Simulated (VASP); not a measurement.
Calculation: PBEsol GGA, VASP's PBE PAW potentials (set 64) (plane waves; VASP 6.6.1).

A VASP calculation is set up with these files.

### KPOINTS
```
Automatic mesh
0
Gamma
8 8 8
0 0 0
```

### INCAR
```
# general
SYSTEM  =BiSb
PREC    =Accurate
ENCUT   =400
LREAL   =.FALSE.
LASPH   =.TRUE.

# electronic loop
EDIFF   =1E-7
NELM    =100
ALGO    =Normal
LMAXMIX =4

# smearing
ISMEAR  =0
SIGMA   =0.01

# functional
GGA     =PS

# ions
ISIF    =2

# output
LWAVE   =.FALSE.
LCHARG  =.FALSE.

# other
LCALCPOL=.TRUE.
DIPOL   =0.123 0.137 0.151
```

**POSCAR**
```
BiSb
1
    2.2171441491     1.2800687540     3.7745164690
   -2.2171441491     1.2800687540     3.7745164690
   -0.0000000000    -2.5601375080     3.7745164690
Sb Bi
1 1
Direct
  0.7638030836   0.7638030836   0.7638030836
  0.2361839164   0.2361839164   0.2361839164
```

POTCAR, in this order: Sb Bi_d (PBE.64 set). Program: vasp_std.

Output of the run:

OSZICAR:
```
       N       E                     dE             d eps       ncg     rms          rms(c)
DAV:   1     0.138775030665E+03    0.13878E+03   -0.88491E+03  1820   0.121E+03
DAV:   2     0.750420438892E+00   -0.13802E+03   -0.13634E+03  2012   0.316E+02
DAV:   3    -0.868990829702E+01   -0.94403E+01   -0.93605E+01  2288   0.947E+01
DAV:   4    -0.891111450534E+01   -0.22121E+00   -0.22116E+00  2292   0.169E+01
DAV:   5    -0.891649126027E+01   -0.53768E-02   -0.53767E-02  2448   0.211E+00    0.208E+00
DAV:   6    -0.888251843006E+01    0.33973E-01   -0.10412E-01  2330   0.268E+00    0.118E+00
DAV:   7    -0.887930799151E+01    0.32104E-02   -0.16814E-02  2138   0.968E-01    0.560E-01
DAV:   8    -0.887873907017E+01    0.56892E-03   -0.23734E-03  2302   0.372E-01    0.371E-02
DAV:   9    -0.887872200470E+01    0.17065E-04   -0.19250E-04  2222   0.940E-02    0.172E-02
DAV:  10    -0.887872481585E+01   -0.28112E-05   -0.19880E-05  2124   0.475E-02    0.363E-03
DAV:  11    -0.887872479123E+01    0.24625E-07   -0.26037E-06  2350   0.106E-02    0.257E-03
DAV:  12    -0.887872441895E+01    0.37228E-06   -0.30204E-07  1968   0.615E-03    0.404E-04
DAV:  13    -0.887872447212E+01   -0.53175E-07   -0.18684E-08  1030   0.112E-03
   1 F= -.88787245E+01 E0= -.88787245E+01  d E =-.120650E-09
```

File OUTCAR:
```
------------------------ aborting loop because EDIFF is reached ----------------------------------------
  FORCE on cell =-STRESS in cart. coord.  units (eV):
  Direction    XX          YY          ZZ          XY          YZ          ZX
  --------------------------------------------------------------------------------------
  Total        0.0104645      0.0104645      0.0431066      0.0000000     -0.0000000      0.0000000
  in kB        0.2608489      0.2608489      1.0745203      0.0000000     -0.0000000      0.0000000
  external PRESSURE =       0.5320727 kB  Pullay stress =       0.0000000 kB
  volume of cell :       64.27
      direct lattice vectors                 reciprocal lattice vectors
     2.217144149  1.280068754  3.774516469     0.225515333  0.130201340  0.088311532
    -2.217144149  1.280068754  3.774516469    -0.225515333  0.130201340  0.088311532
     0.000000000 -2.560137508  3.774516469     0.000000000 -0.260402679  0.088311532
 POSITION                                       TOTAL-FORCE (eV/Angst)
 -----------------------------------------------------------------------------------
      0.00000      0.00000      8.64896         0.000000      0.000000      0.017630
      0.00000      0.00000      2.67444         0.000000     -0.000000     -0.017630
 -----------------------------------------------------------------------------------
    total drift:                                0.000000     -0.000000     -0.000391
  FREE ENERGIE OF THE ION-ELECTRON SYSTEM (eV)
  ---------------------------------------------------
  free  energy   TOTEN  =        -8.8787244721 eV

  energy  without entropy=       -8.8787244720  energy(sigma->0) =       -8.87872447

            Ionic dipole moment: p[ion]=(     0.62080     1.07526    -4.28286 ) |e| Angst

 Total electronic dipole moment: p[elc]=(     0.00000    -0.00000     8.77033 ) |e| Angst
```
(Selected blocks of OUTCAR.)

The structure comes from a computed database's BiSb entry (R3m); how it stands against other phases isn't given here. It was relaxed first, which changed the volume by -6 %.
